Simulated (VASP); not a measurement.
# YTe2 in VASP: notebook

The runs below take YTe2 through single point, with PBEsol.

Everything below comes from runs of VASP 6.6.1. Logs are shortened: lines on timing, memory, paths and dates and some standing lists are left out, and cuts for length are marked.

## (1) The cell of the first run

It takes space group Fm-3m (No. 225, cubic). Conventional cell: a = 7.385 Å, b = 7.385 Å, c = 7.385 Å, α = 90.00°, β = 90.00°, γ = 90.00°. Within 4.2 Å of Y (site symmetry m-3m) lie 8 Te at 3.20 Å. Te (site symmetry -43m) has 4 Y at 3.20 Å and 6 Te at 3.69 Å within 4.2 Å.

## (2) Single point, PBEsol (33.56 Å³/atom)

File INCAR:

```
ALGO     = Normal         # electronic algorithm
EDIFF    = 1E-7           # SCF threshold, eV
ENCUT    = 520            # plane-wave cutoff, eV
GGA      = PS             # functional
ISIF     = 2              # what is computed and relaxed
ISMEAR   = 0              # smearing method
LASPH    = T              # aspherical terms in the spheres
LCHARG   = F              # write CHGCAR
LREAL    = F              # projectors in reciprocal space
LWAVE    = F              # write WAVECAR
NBANDS   = 18             # bands
NELM     = 80             # most SCF steps
PREC     = Accurate       # precision mode
SIGMA    = 0.05           # smearing width, eV
```

File KPOINTS:

```
k-points
0
Gamma
  8 8 8
```

File POSCAR:

```
YTe2
1.0
    0.0000000000      3.6923181613      3.6923181613
    3.6923181613      0.0000000000      3.6923181613
    3.6923181613      3.6923181613      0.0000000000
Y Te
1 2
Direct
    0.0000000000      0.0000000000      0.0000000000
    0.2500000000      0.2500000000      0.2500000000
    0.7500000000      0.7500000000      0.7500000000
```

Potentials or basis: VASP PAW PBE potentials, release 64 (Y_sv, Te).

Run with:

```
cat potpaw_PBE.64/Y_sv/POTCAR potpaw_PBE.64/Te/POTCAR > POTCAR
mpirun -np 1 vasp_std > vasp.out
```

OUTCAR:

```text
EDIFF = 1E-7
   ENCUT = 520
   GGA = PS
   ISIF = 2
   ISMEAR = 0
   LASPH = T
   LREAL = F
   NELM = 80
   PREC = Accurate

 ion  position               nearest neighbor table
   1  0.000  0.000  0.000-   2 3.20   3 3.20   3 3.20   3 3.20   3 3.20   2 3.20   2 3.20   2 3.20

   2  0.250  0.250  0.250-   1 3.20   1 3.20   1 3.20   1 3.20
   3  0.750  0.750  0.750-   1 3.20   1 3.20   1 3.20   1 3.20

  LATTYP: Found a face centered cubic cell.
 ALAT       =     7.3846363226

  Lattice vectors:

 A1 = (   0.0000000000,   3.6923181613,   3.6923181613)
 A2 = (   3.6923181613,   0.0000000000,   3.6923181613)
 A3 = (   3.6923181613,   3.6923181613,   0.0000000000)

Analysis of symmetry for initial positions (statically):
=====================================================================
 Subroutine PRICEL returns:
 Original cell was already a primitive cell.

 Routine SETGRP: Setting up the symmetry group for a
 face centered cubic supercell.

 Subroutine GETGRP returns: Found 48 space group operations
 (whereof 48 operations were pure point group operations)
 out of a pool of 48 trial point group operations.

The static configuration has the point symmetry O_h .

Analysis of symmetry for dynamics (positions and initial velocities):
=====================================================================
 Subroutine PRICEL returns:
 Original cell was already a primitive cell.

 Routine SETGRP: Setting up the symmetry group for a
 face centered cubic supercell.

 Subroutine GETGRP returns: Found 48 space group operations
 (whereof 48 operations were pure point group operations)
 out of a pool of 48 trial point group operations.

The dynamic configuration has the point symmetry O_h .

 Subroutine INISYM returns: Found 48 space group operations
 (whereof 48 operations are pure point group operations),
 and found     1 'primitive' translations

----------------------------------------------------------------------------------------

                                     Primitive cell

  volume of cell :     100.6763

  direct lattice vectors                    reciprocal lattice vectors
     0.000000000  3.692318161  3.692318161    -0.135416283  0.135416283  0.135416283
     3.692318161  0.000000000  3.692318161     0.135416283 -0.135416283  0.135416283
     3.692318161  3.692318161  0.000000000     0.135416283  0.135416283 -0.135416283

  length of vectors
     5.221726420  5.221726420  5.221726420     0.234547882  0.234547882  0.234547882

  position of ions in fractional coordinates (direct lattice)
     0.000000000  0.000000000  0.000000000
     0.250000000  0.250000000  0.250000000
     0.750000000  0.750000000  0.750000000

  ion indices of the primitive-cell ions
   primitive index   ion index
                 1           1
                 2           2
                 3           3

----------------------------------------------------------------------------------------

 KPOINTS: k-points

Automatic generation of k-mesh.
 Grid dimensions read from file:
 generate k-points for:    8    8    8

 Generating k-lattice:

  Cartesian coordinates                     Fractional coordinates (reciprocal lattice)
    -0.016927035  0.016927035  0.016927035     0.125000000  0.000000000  0.000000000
     0.016927035 -0.016927035  0.016927035     0.000000000  0.125000000  0.000000000
     0.016927035  0.016927035 -0.016927035     0.000000000  0.000000000  0.125000000

  Length of vectors
     0.029318485  0.029318485  0.029318485

  Shift w.r.t. Gamma in fractional coordinates (k-lattice)
     0.000000000  0.000000000  0.000000000

 Subroutine IBZKPT returns following result:
 ===========================================

 Found     29 irreducible k-points:

 Following reciprocal coordinates:
            Coordinates               Weight
  0.000000  0.000000  0.000000      1.000000
  0.125000  0.000000  0.000000      8.000000
  0.250000  0.000000  0.000000      8.000000
  0.375000  0.000000  0.000000      8.000000
  0.500000  0.000000  0.000000      4.000000
  0.125000  0.125000  0.000000      6.000000
[... 16 lines left out ...]
  0.500000  0.250000  0.125000     48.000000
 -0.375000  0.250000  0.125000     24.000000
 [... further k-points ...]
   k-points           NKPTS =     29   k-points in BZ     NKDIM =     29   number of bands    NBANDS=     18
   number of dos      NEDOS =    301   number of ions     NIONS =      3
   total plane-waves  NPLWV =  64000
   dimension x,y,z NGX =    40 NGY =   40 NGZ =   40
   dimension x,y,z NGXF=    80 NGYF=   80 NGZF=   80
   ions per type =               1   2
   NGX,Y,Z   is equivalent  to a cutoff of  12.73, 12.73, 12.73 a.u.
   NGXF,Y,Z  is equivalent  to a cutoff of  25.47, 25.47, 25.47 a.u.
 SYSTEM =  unknown system
   PREC   = accura    normal or accurate (medium, high low for compatibility)
   ISTART =      0    job   : 0-new  1-cont  2-samecut
   ICHARG =      2    charge: 1-file 2-atom 10-const
   ISPIN  =      1    spin polarized calculation?
   LNONCOLLINEAR =      F non collinear calculations
   LSORBIT =      F    spin-orbit coupling
   LASPH  =      T    aspherical Exc in radial PAW
   ENCUT  =  520.0 eV  38.22 Ry    6.18 a.u.   9.71  9.71  9.71*2*pi/ulx,y,z
   NELM   =     80;   NELMIN=  2; NELMDL= -5     # of ELM steps
   EDIFF  = 0.1E-06   stopping-criterion for ELM
   LREAL  =      F    real-space projection
   EDIFFG = 0.1E-05   stopping-criterion for IOM
   NSW    =      0    number of steps for IOM
   IBRION =     -1    ionic relax: 0-MD 1-quasi-New 2-CG
   NFREE  =      0    steps in history (QN), initial steepest desc. (CG)
   ISIF   =      2    stress and relaxation
   ISYM   =      2    0-nonsym 1-usesym 2-fastsym
   POTIM  = 0.5000    time-step for ionic-motion
   TEBEG  =    0.0;   TEEND  =   0.0 temperature during run
   PSTRESS=    0.0 pullay stress
   NELECT =      23.0000    total number of electrons
   NUPDOWN=      -1.0000    fix difference up-down
   EMIN   =  10.00;   EMAX   =-10.00  energy-range for DOS
   EFERMI =   0.00;   METHOD = LEGACY
   ISMEAR =     0;   SIGMA  =   0.05  broadening in eV -4-tet -1-fermi 0-gaus
   EFERMI_NEDOS =   21; number of points for ismear=-14 and -15
   IALGO  =     38    algorithm
   IMIX   =      4    mixing-type and parameters
     AMIX     =   0.40;   BMIX     =  1.00
     AMIX_MAG =   1.60;   BMIX_MAG =  1.00
  volume/ion in A,a.u.               =      33.56       226.47
  Fermi-wavevector in a.u.,A,eV,Ry     =   1.000787  1.891213 13.627250  1.001575
  Thomas-Fermi vector in A             =   2.133166
   LORBIT       =      0    0 simple, 1 ext, 2 COOP (PROOUT), +10 PAW based schemes
   GGA     = PS    functional components
   LHFCALC =     F    Hartree Fock is set to
   AEXX    =    0.0000 exact exchange contribution
   IVDW    =     0    specifies the selected vdW correction
   LEPSILON=     F    determine dielectric tensor
   LRPA    =     F    only Hartree local field effects (RPA)
 non-spin polarized calculation
 Gauss-broadening in eV      SIGMA  =   0.05
  energy-cutoff  :      520.00
  volume of cell :      100.68
 maximum number of plane-waves:      2733
   NGX = 19   NGY = 19   NGZ = 19

 number of electron      22.9999999 magnetization

 Free energy of the ion-electron system (eV)
  ---------------------------------------------------
  ext. energy  EPLUGINS =         0.00000000
  ---------------------------------------------------
  free energy    TOTEN  =       -16.78214018 eV

  energy without entropy =      -16.78123949  energy(sigma->0) =      -16.78168984

 E-fermi :   4.3634     XC(G=0):  -9.1716

 val. band max:        4.2972350946   @ k =   0.5000   0.2500   0.0000
 cond. band min:       4.3994681893   @ k =   0.2500   0.2500   0.0000
 fundamental gap:      0.1022330947
 Fermi energy:         4.3634070852

 k-point     1 :       0.0000    0.0000    0.0000
  band No.  band energies     occupation
      1     -38.3777      2.00000
      2     -18.3699      2.00000
      3     -18.3699      2.00000
      4     -18.3699      2.00000
      5      -7.2203      2.00000
      6      -4.7814      2.00000
[... 10 lines left out ...]
     17       8.5437      0.00000
     18       8.5437      0.00000

 k-point     2 :       0.1250    0.0000    0.0000
  band No.  band energies     occupation
      1     -38.3777      2.00000
      2     -18.3734      2.00000
      3     -18.3704      2.00000
      4     -18.3704      2.00000
      5      -7.1291      2.00000
      6      -4.9121      2.00000
[... 10 lines left out ...]
     17       8.5196      0.00000
     18       8.8071      0.00000

 k-point     3 :       0.2500    0.0000    0.0000
  band No.  band energies     occupation
      1     -38.3775      2.00000
      2     -18.3820      2.00000
      3     -18.3715      2.00000
      4     -18.3715      2.00000
      5      -6.8749      2.00000
      6      -5.2347      2.00000
[... 10 lines left out ...]
     17       8.7456      0.00000
     18       9.7696      0.00000

 k-point     4 :       0.3750    0.0000    0.0000
  band No.  band energies     occupation
      1     -38.3773      2.00000
      2     -18.3904      2.00000
      3     -18.3726      2.00000
      4     -18.3726      2.00000
      5      -6.5121      2.00000
      6      -5.6336      2.00000
[... 10 lines left out ...]
     17       9.1821      0.00000
     18      10.1315      0.00000

 k-point     5 :       0.5000    0.0000    0.0000
  band No.  band energies     occupation
      1     -38.3772      2.00000
      2     -18.3939      2.00000
      3     -18.3730      2.00000
      4     -18.3730      2.00000
      5      -6.1900      2.00000
      6      -5.9623      2.00000
[... 10 lines left out ...]
     17       9.3719      0.00000
     18      10.0734      0.00000

 k-point     6 :       0.1250    0.1250    0.0000
  band No.  band energies     occupation
      1     -38.3776      2.00000
      2     -18.3737      2.00000
      3     -18.3710      2.00000
      4     -18.3710      2.00000
      5      -7.0995      2.00000
      6      -4.9473      2.00000
[... 10 lines left out ...]
     17       8.3379      0.00000
     18       9.0154      0.00000

 k-point     7 :       0.2500    0.1250    0.0000
  band No.  band energies     occupation
      1     -38.3775      2.00000
      2     -18.3800      2.00000
      3     -18.3722      2.00000
      4     -18.3721      2.00000
      5      -6.9025      2.00000
      6      -5.1840      2.00000
[... 10 lines left out ...]
     17       8.8919      0.00000
     18       9.3785      0.00000

 k-point     8 :       0.3750    0.1250    0.0000
  band No.  band energies     occupation
      1     -38.3773      2.00000
      2     -18.3878      2.00000
      3     -18.3738      2.00000
      4     -18.3733      2.00000
      5      -6.5828      2.00000
      6      -5.5270      2.00000
[... 10 lines left out ...]
     17       9.0821      0.00000
     18       9.6652      0.00000
[... 229 lines left out ...]
     17       8.5278      0.00000
     18       9.8607      0.00000

 k-point    20 :      -0.3750    0.3750    0.0000
  band No.  band energies     occupation
      1     -38.3771      2.00000
      2     -18.3905      2.00000
      3     -18.3828      2.00000
      4     -18.3759      2.00000
      5      -6.0661      2.00000
      6      -5.8763      2.00000
[... 10 lines left out ...]
     17       8.5846      0.00000
     18       9.7408      0.00000

 k-point    21 :       0.5000    0.5000    0.0000
  band No.  band energies     occupation
      1     -38.3770      2.00000
      2     -18.3956      2.00000
      3     -18.3772      2.00000
      4     -18.3772      2.00000
      5      -6.2030      2.00000
      6      -5.6794      2.00000
[... 10 lines left out ...]
     17       8.5859      0.00000
     18      10.0275      0.00000

 k-point    22 :       0.3750    0.2500    0.1250
  band No.  band energies     occupation
      1     -38.3773      2.00000
      2     -18.3847      2.00000
      3     -18.3754      2.00000
      4     -18.3728      2.00000
      5      -6.6773      2.00000
      6      -5.4073      2.00000
[... 10 lines left out ...]
     17       9.1268      0.00000
     18       9.4580      0.00000

 k-point    23 :       0.5000    0.2500    0.1250
  band No.  band energies     occupation
      1     -38.3772      2.00000
      2     -18.3890      2.00000
      3     -18.3785      2.00000
      4     -18.3740      2.00000
      5      -6.3651      2.00000
      6      -5.6954      2.00000
[... 10 lines left out ...]
     17       8.8689      0.00000
     18       9.7105      0.00000

 k-point    24 :      -0.3750    0.2500    0.1250
  band No.  band energies     occupation
      1     -38.3771      2.00000
      2     -18.3907      2.00000
      3     -18.3797      2.00000
      4     -18.3746      2.00000
      5      -6.0808      2.00000
      6      -5.9631      2.00000
[... 10 lines left out ...]
     17       8.8006      0.00000
     18       9.8604      0.00000

 [... further k-points ...]

------------------------ aborting loop because EDIFF is reached ----------------------------------------

  FORCE on cell =-STRESS in cart. coord.  units (eV):
  Direction    XX          YY          ZZ          XY          YZ          ZX
  --------------------------------------------------------------------------------------
  -------------------------------------------------------------------------------------
  Total       -1.1694655     -1.1694655     -1.1694655      0.0000000      0.0000000     -0.0000000
  in kB      -18.6110410    -18.6110410    -18.6110410      0.0000000      0.0000000     -0.0000000
  external PRESSURE =     -18.6110410 kB  Pullay stress =       0.0000000 kB

 VOLUME and BASIS-vectors are now :
 -----------------------------------------------------------------------------
  energy-cutoff  :      520.00
  volume of cell :      100.68
      direct lattice vectors                 reciprocal lattice vectors
     0.000000000  3.692318161  3.692318161    -0.135416283  0.135416283  0.135416283
     3.692318161  0.000000000  3.692318161     0.135416283 -0.135416283  0.135416283
     3.692318161  3.692318161  0.000000000     0.135416283  0.135416283 -0.135416283

 POSITION                                       TOTAL-FORCE (eV/Angst)
 -----------------------------------------------------------------------------------
      0.00000      0.00000      0.00000         0.000000     -0.000000      0.000000
      1.84616      1.84616      1.84616        -0.000000      0.000000      0.000000
      5.53848      5.53848      5.53848        -0.000000      0.000000     -0.000000
 -----------------------------------------------------------------------------------
    total drift:                               -0.000000      0.000000      0.000000

  FREE ENERGIE OF THE ION-ELECTRON SYSTEM (eV)
  ---------------------------------------------------
  free  energy   TOTEN  =       -16.7821401831 eV

  energy  without entropy=      -16.7812394889  energy(sigma->0) =      -16.78168984
```

Run time: 33 s. Hardware: 1 thread of Intel Xeon 6975P-C (Granite Rapids), shared host; peak memory 0.27 GiB.

Results:

| Quantity | Value |
| --- | --- |
| Free energy | -16.7821 eV |
| Pressure | -1.9 GPa |
| Band gap on the k mesh | zero (an odd number of electrons rules out a gap without spin polarisation) |

Caveat: the PAW data sets were made with another functional, which shifts forces and pressure a little; spin-orbit coupling is left out, which moves the levels of the heavy elements; an odd number of electrons without spin polarisation forces a metal; a magnetic or distorted state may lie lower.

(Part 1 of 2 ends here.)

The gap in the log of VASP goes by the Fermi energy; the results here count the filled bands.